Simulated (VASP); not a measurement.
# LaTa (Pm-3m) in VASP: a series of runs, part 2 of 2

VASP 6.6.1. Earlier steps stand in the parts before.

### Step 3. Relaxation of cell and atoms, LDA

This run uses another cell than the first one, of 26.12 Å³/atom.

INCAR reads:

```
SYSTEM = LaTa
PREC = Accurate
ENCUT = 600
EDIFF = 1E-7
ISMEAR = 0
SIGMA = 0.1
LREAL = .False.
LASPH = .True.
NELM = 100
ALGO = Normal
ISIF = 3
LWAVE = .False.
LCHARG = .False.
IBRION = 2
NSW = 100
EDIFFG = -0.05
```

KPOINTS reads:

```
Automatic mesh
0
Gamma
  6 6 6
  0 0 0
```

POSCAR reads:

```
LaTa
1.0
    3.7384831800      0.0000000000      0.0000000000
    0.0000000000      3.7384831800      0.0000000000
    0.0000000000      0.0000000000      3.7384831800
La Ta
1 1
Direct
    0.0000000000      0.0000000000      0.0000000000
    0.5000000000      0.5000000000      0.5000000000
```

Potentials or basis: VASP PAW LDA potentials, release 64 (La, Ta_pv).

On the command line:

```sh
> cat potpaw_LDA.64/La/POTCAR potpaw_LDA.64/Ta_pv/POTCAR > POTCAR
> mpirun -np 1 vasp_std > vasp.out
```

OUTCAR:

```text
SYSTEM = LaTa
   PREC = Accurate
   ENCUT = 600
   EDIFF = 1E-7
   ISMEAR = 0
   LREAL = .False.
   LASPH = .True.
   NELM = 100
   ISIF = 3
   IBRION = 2
   NSW = 100
   EDIFFG = -0.05

 ion  position               nearest neighbor table
   1  0.000  0.000  0.000-   2 3.24   2 3.24   2 3.24   2 3.24   2 3.24   2 3.24   2 3.24   2 3.24

   2  0.500  0.500  0.500-   1 3.24   1 3.24   1 3.24   1 3.24   1 3.24   1 3.24   1 3.24   1 3.24

  LATTYP: Found a simple cubic cell.
 ALAT       =     3.7384831800

  Lattice vectors:

 A1 = (   3.7384831800,   0.0000000000,   0.0000000000)
 A2 = (   0.0000000000,   3.7384831800,   0.0000000000)
 A3 = (   0.0000000000,   0.0000000000,   3.7384831800)

Analysis of symmetry for initial positions (statically):
=====================================================================
 Subroutine PRICEL returns:
 Original cell was already a primitive cell.

 Routine SETGRP: Setting up the symmetry group for a
 simple cubic supercell.

 Subroutine GETGRP returns: Found 48 space group operations
 (whereof 48 operations were pure point group operations)
 out of a pool of 48 trial point group operations.

The static configuration has the point symmetry O_h .

Analysis of symmetry for dynamics (positions and initial velocities):
=====================================================================
 Subroutine PRICEL returns:
 Original cell was already a primitive cell.

 Routine SETGRP: Setting up the symmetry group for a
 simple cubic supercell.

 Subroutine GETGRP returns: Found 48 space group operations
 (whereof 48 operations were pure point group operations)
 out of a pool of 48 trial point group operations.

The dynamic configuration has the point symmetry O_h .

 Subroutine INISYM returns: Found 48 space group operations
 (whereof 48 operations are pure point group operations),
 and found     1 'primitive' translations
[... 101 lines left out ...]
   NELECT =      22.0000    total number of electrons
   NUPDOWN=      -1.0000    fix difference up-down
   EMIN   =  10.00;   EMAX   =-10.00  energy-range for DOS
   EFERMI =   0.00;   METHOD = LEGACY
   ISMEAR =     0;   SIGMA  =   0.10  broadening in eV -4-tet -1-fermi 0-gaus
   EFERMI_NEDOS =   21; number of points for ismear=-14 and -15
   IALGO  =     38    algorithm
   IMIX   =      4    mixing-type and parameters
     AMIX     =   0.40;   BMIX     =  1.00
     AMIX_MAG =   1.60;   BMIX_MAG =  1.00
  volume/ion in A,a.u.               =      26.12       176.30
  Fermi-wavevector in a.u.,A,eV,Ry     =   1.227026  2.318742 20.484821  1.505592
  Thomas-Fermi vector in A             =   2.362004
   LORBIT       =      0    0 simple, 1 ext, 2 COOP (PROOUT), +10 PAW based schemes
   GGA     = CA    functional components
   LHFCALC =     F    Hartree Fock is set to
   AEXX    =    0.0000 exact exchange contribution
   IVDW    =     0    specifies the selected vdW correction
   LEPSILON=     F    determine dielectric tensor
   LRPA    =     F    only Hartree local field effects (RPA)
 conjugate gradient relaxation of ions
 non-spin polarized calculation
 Gauss-broadening in eV      SIGMA  =   0.10
  energy-cutoff  :      600.00
  volume of cell :       52.25
 maximum number of plane-waves:      1775
 NGX is ok and might be reduce to    30
   NGX = 15   NGY = 15   NGZ = 15

--------------------------------------- Ionic step        1  -------------------------------------------

 number of electron      21.9999995 magnetization

 Free energy of the ion-electron system (eV)
  ---------------------------------------------------
  ext. energy  EPLUGINS =         0.00000000
  ---------------------------------------------------
  free energy    TOTEN  =       -16.61457305 eV

  energy without entropy =      -16.58892901  energy(sigma->0) =      -16.60175103

------------------------ aborting loop because EDIFF is reached ----------------------------------------

  FORCE on cell =-STRESS in cart. coord.  units (eV):
  Direction    XX          YY          ZZ          XY          YZ          ZX
  --------------------------------------------------------------------------------------
  -------------------------------------------------------------------------------------
  Total       -2.9567576     -2.9567576     -2.9567576     -0.0000000     -0.0000000      0.0000000
  in kB      -90.6650717    -90.6650717    -90.6650717     -0.0000000     -0.0000000      0.0000000
  external PRESSURE =     -90.6650717 kB  Pullay stress =       0.0000000 kB
[... 59 lines left out ...]
--------------------------------------- Ionic step        3  -------------------------------------------

 number of electron      21.9999995 magnetization

 Free energy of the ion-electron system (eV)
  ---------------------------------------------------
  ext. energy  EPLUGINS =         0.00000000
  ---------------------------------------------------
  free energy    TOTEN  =       -16.82776168 eV

  energy without entropy =      -16.81061655  energy(sigma->0) =      -16.81918911

 E-fermi :   8.7619     XC(G=0): -11.7653

 val. band max:        8.7497096216   @ k =   0.5000   0.1667   0.0000
 cond. band min:       8.7620037384   @ k =   0.5000   0.1667   0.0000
 fundamental gap:      0.0122941167
 Fermi energy:         8.7619436880

 k-point     1 :       0.0000    0.0000    0.0000
  band No.  band energies     occupation
      1     -25.4763      2.00000
      2     -25.4763      2.00000
      3     -25.4763      2.00000
      4     -22.8358      2.00000
      5      -6.1724      2.00000
      6      -6.1724      2.00000
      7      -6.1724      2.00000
      8       3.5912      2.00000
      9       5.3393      2.00000
     10       5.3393      2.00000
     11       9.3910      0.00000
     12       9.3910      0.00000
     13       9.3910      0.00000
     14      11.6405      0.00000
[... 370 lines left out ...]
  FREE ENERGIE OF THE ION-ELECTRON SYSTEM (eV)
  ---------------------------------------------------
  free  energy   TOTEN  =       -16.8277616796 eV

  energy  without entropy=      -16.8106165491  energy(sigma->0) =      -16.81918911

 reached required accuracy - stopping structural energy minimisation
```

CONTCAR:

```text
LaTa
   1.00000000000000
     3.5707221046392323    0.0000000000000000    0.0000000000000000
    -0.0000000000000000    3.5707221046392323    0.0000000000000000
    -0.0000000000000000   -0.0000000000000000    3.5707221046392323
  La              Ta
     1     1
Direct
     0.0000000000000000    0.0000000000000000    0.0000000000000000
     0.5000000000000000    0.5000000000000000    0.5000000000000000

  0.00000000E+00  0.00000000E+00  0.00000000E+00
  0.00000000E+00  0.00000000E+00  0.00000000E+00
```

Run time: 55 s. Hardware: 1 thread of AMD EPYC 7R43 (Zen 3), shared host; peak memory 0.14 GiB.

Results:

```yaml
Free_energy: -16.8278 eV
Relaxed_volume: 22.76 Å³/atom
Relaxed_cell: a = 3.571 Å, b = 3.571 Å, c = 3.571 Å, α = 90.00°, β = 90.00°, γ = 90.00°
Space_group_after_relaxing_to_0.1_Å: Pm-3m (No. 221)
Energy_gained_by_relaxing: 106.6 meV/atom
Ionic_steps: 3
Pressure_after_relaxing: 0.0 GPa
Band_gap_on_the_k_mesh: zero (bands 11 and 12 overlap by 0.83 eV)
```

Step by step:
| step | energy change (eV) | largest force (eV/Å) | pressure (GPa) | volume (Å³) |
| --- | --- | --- | --- | --- |
| 1 | 0.0000 | 0.0000 | -9.07 | 52.25 |
| 2 | -0.1253 | 0.0000 | 8.29 | 41.85 |
| 3 | -0.2132 | 0.0000 | 0.03 | 45.53 |

Final structure:
```
CELL_PARAMETERS angstrom
3.57072 0.00000 0.00000
0.00000 3.57072 0.00000
0.00000 0.00000 3.57072
ATOMIC_POSITIONS crystal
La 0.00000 0.00000 0.00000
Ta 0.50000 0.50000 0.50000
```

Levels at points of the mesh, in eV from the Fermi level:
```tsv
k point	band 8	band 9	band 10	band 11	band 12	band 13	band 14	band 15
(0.00, 0.00, 0.00)	-5.17	-3.42	-3.42	0.63	0.63	0.63	2.88	2.88
(0.50, 0.00, 0.00)	-1.85	-1.42	-1.37	-0.02	0.56	0.56	0.89	1.92
(0.50, 0.50, 0.00)	-4.35	-2.47	-1.31	-1.31	2.19	2.19	2.54	2.99
(0.50, 0.50, 0.50)	-1.15	-1.15	-1.15	0.67	0.67	0.67	1.42	3.07
```

Caveat: spin-orbit coupling is left out, which moves the levels of the heavy elements.
